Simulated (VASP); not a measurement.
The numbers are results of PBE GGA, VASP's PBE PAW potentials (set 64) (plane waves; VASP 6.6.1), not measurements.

The input files of a VASP run:

**POSCAR**
```
Zr
1
    1.6144463427    -2.7963030376     0.0559260608
    1.6144463427     2.7963030376    -0.0559260608
    0.0000000000    -0.1034662686     5.1733134300
Zr
2
Direct
  0.3333330000   0.6666670000   0.2500000000
  0.6666670000   0.3333330000   0.7500000000
```

**KPOINTS**
```
Automatic mesh
0
Gamma
12 12 8
0 0 0
```

INCAR:
```
ALGO = Normal
EDIFF = 1E-7
ENCUT = 480
GGA = PE
ISIF = 2
ISMEAR = 1
LASPH = T
LCHARG = F
LMAXMIX = 4
LREAL = F
LWAVE = F
NELM = 100
PREC = Accurate
SIGMA = 0.1
SYSTEM = Zr
```

POTCAR, in this order: Zr_sv (PBE.64 set). Program: vasp_std.

Output of the run:

### OUTCAR
```
 ion  position               nearest neighbor table
   1  0.333  0.667  0.250-   2 3.13   2 3.16   2 3.16   2 3.22   2 3.22   2 3.25
   2  0.667  0.333  0.750-   1 3.13   1 3.16   1 3.16   1 3.22   1 3.22   1 3.25
  LATTYP: Found a base centered monoclinic cell.
 ALAT       =     5.5937244846
 B/A-ratio  =     0.5772348449
 C/A-ratio  =     0.9250273237
 COS(beta)  =    -0.0399840064
 Subroutine PRICEL returns:
 Original cell was already a primitive cell.
 Subroutine GETGRP returns: Found  4 space group operations
The static configuration has the point symmetry C_2h.
The dynamic configuration has the point symmetry C_2h.
 Subroutine INISYM returns: Found  4 space group operations
 Subroutine IBZKPT returns following result:
 Found    320 irreducible k-points:

 Following reciprocal coordinates:
            Coordinates               Weight
  0.000000  0.000000  0.000000      1.000000
  0.083333 -0.000000  0.000000      4.000000
  0.166667 -0.000000 -0.000000      4.000000
  0.250000 -0.000000  0.000000      4.000000
  0.333333 -0.000000  0.000000      4.000000
  0.416667 -0.000000 -0.000000      4.000000
  0.500000 -0.000000  0.000000      2.000000
  0.083333  0.083333  0.000000      2.000000
  0.166667  0.083333  0.000000      4.000000
  0.250000  0.083333 -0.000000      4.000000
  0.333333  0.083333  0.000000      4.000000
  0.416667  0.083333 -0.000000      4.000000
  0.500000  0.083333 -0.000000      4.000000
 -0.416667  0.083333 -0.000000      4.000000
 -0.333333  0.083333 -0.000000      4.000000
 -0.250000  0.083333  0.000000      4.000000
 -0.166667  0.083333 -0.000000      4.000000
 -0.083333  0.083333 -0.000000      2.000000
  0.166667  0.166667  0.000000      2.000000
  0.250000  0.166667  0.000000      4.000000
  0.333333  0.166667  0.000000      4.000000
  0.416667  0.166667  0.000000      4.000000
  0.500000  0.166667  0.000000      4.000000
 -0.416667  0.166667  0.000000      4.000000
 -0.333333  0.166667 -0.000000      4.000000
 -0.250000  0.166667  0.000000      4.000000
 -0.166667  0.166667  0.000000      2.000000
  0.250000  0.250000  0.000000      2.000000
  0.333333  0.250000  0.000000      4.000000
  0.416667  0.250000 -0.000000      4.000000
  0.500000  0.250000  0.000000      4.000000
 -0.416667  0.250000  0.000000      4.000000
 -0.333333  0.250000  0.000000      4.000000
 -0.250000  0.250000 -0.000000      2.000000
  0.333333  0.333333  0.000000      2.000000
  0.416667  0.333333 -0.000000      4.000000
  0.500000  0.333333  0.000000      4.000000
 -0.416667  0.333333  0.000000      4.000000
 -0.333333  0.333333  0.000000      2.000000
  0.416667  0.416667  0.000000      2.000000
   k-points           NKPTS =    320   k-points in BZ     NKDIM =    320   number of bands    NBANDS=     16
   number of dos      NEDOS =    301   number of ions     NIONS =      2
   total plane-waves  NPLWV =  23040
   dimension x,y,z NGX =    24 NGY =   24 NGZ =   40
   dimension x,y,z NGXF=    48 NGYF=   48 NGZF=   80
   ions per type =               2
   PREC   = accura    normal or accurate (medium, high low for compatibility)
   ISTART =      0    job   : 0-new  1-cont  2-samecut
   ICHARG =      2    charge: 1-file 2-atom 10-const
   ISPIN  =      1    spin polarized calculation?
   LNONCOLLINEAR =      F non collinear calculations
   LSORBIT =      F    spin-orbit coupling
   INIWAV =      1    electr: 0-lowe 1-rand  2-diag
   ENCUT  =  480.0 eV  35.28 Ry    5.94 a.u.   5.77  5.77  9.24*2*pi/ulx,y,z
   NELM   =    100;   NELMIN=  2; NELMDL= -5     # of ELM steps
   EDIFF  = 0.1E-06   stopping-criterion for ELM
...
```

**OSZICAR**
```
       N       E                     dE             d eps       ncg     rms          rms(c)
DAV:   1     0.205945146040E+03    0.20595E+03   -0.13130E+04 10248   0.140E+03
DAV:   2    -0.401982613349E+01   -0.20996E+03   -0.20815E+03 12968   0.401E+02
DAV:   3    -0.175144026713E+02   -0.13495E+02   -0.13416E+02 19600   0.752E+01
DAV:   4    -0.177393816320E+02   -0.22498E+00   -0.22496E+00 10936   0.110E+01
DAV:   5    -0.177463473916E+02   -0.69658E-02   -0.69657E-02 16512   0.127E+00    0.142E+01
DAV:   6    -0.171435446082E+02    0.60280E+00   -0.96952E-01 10568   0.869E+00    0.559E+00
DAV:   7    -0.170263020773E+02    0.11724E+00   -0.63426E-01 14888   0.611E+00    0.113E+00
DAV:   8    -0.170320046552E+02   -0.57026E-02   -0.38256E-02 13472   0.167E+00    0.300E-01
DAV:   9    -0.170322844600E+02   -0.27980E-03   -0.20241E-03 12312   0.484E-01    0.362E-02
DAV:  10    -0.170322400638E+02    0.44396E-04   -0.56779E-05 15400   0.505E-02    0.232E-02
DAV:  11    -0.170322392982E+02    0.76562E-06   -0.11310E-05 11128   0.431E-02    0.363E-03
DAV:  12    -0.170322393480E+02   -0.49746E-07   -0.38561E-07 12352   0.457E-03
   1 F= -.17032239E+02 E0= -.17032194E+02  d E =-.134759E-03
```

OUTCAR:
```
------------------------ aborting loop because EDIFF is reached ----------------------------------------
  FORCE on cell =-STRESS in cart. coord.  units (eV):
  Direction    XX          YY          ZZ          XY          YZ          ZX
  --------------------------------------------------------------------------------------
  Total        0.0574575      0.1163168      0.0255530      0.0000000      0.3052232      0.0000000
  in kB        1.9716252      3.9913533      0.8768399      0.0000000     10.4735820      0.0000000
  external PRESSURE =       2.2799395 kB  Pullay stress =       0.0000000 kB
  volume of cell :       46.69
      direct lattice vectors                 reciprocal lattice vectors
     1.614446343 -2.796303038  0.055926061     0.309703696 -0.178879068 -0.003577581
     1.614446343  2.796303038 -0.055926061     0.309703696  0.178879068  0.003577581
     0.000000000 -0.103466269  5.173313430     0.000000000  0.003867541  0.193377064
 POSITION                                       TOTAL-FORCE (eV/Angst)
 -----------------------------------------------------------------------------------
      1.61445      0.90624      1.27469         0.000000      0.000953      0.000508
      1.61445     -1.00970      3.89863         0.000000     -0.000953     -0.000508
 -----------------------------------------------------------------------------------
    total drift:                               -0.000000     -0.000000      0.000000
  FREE ENERGIE OF THE ION-ELECTRON SYSTEM (eV)
  ---------------------------------------------------
  free  energy   TOTEN  =       -17.0322393480 eV

  energy  without entropy=      -17.0321045888  energy(sigma->0) =      -17.03219443
```
(Selected blocks of OUTCAR.)

The compound is Zr in the hcp structure. This cell was strained or had an atom moved on purpose.
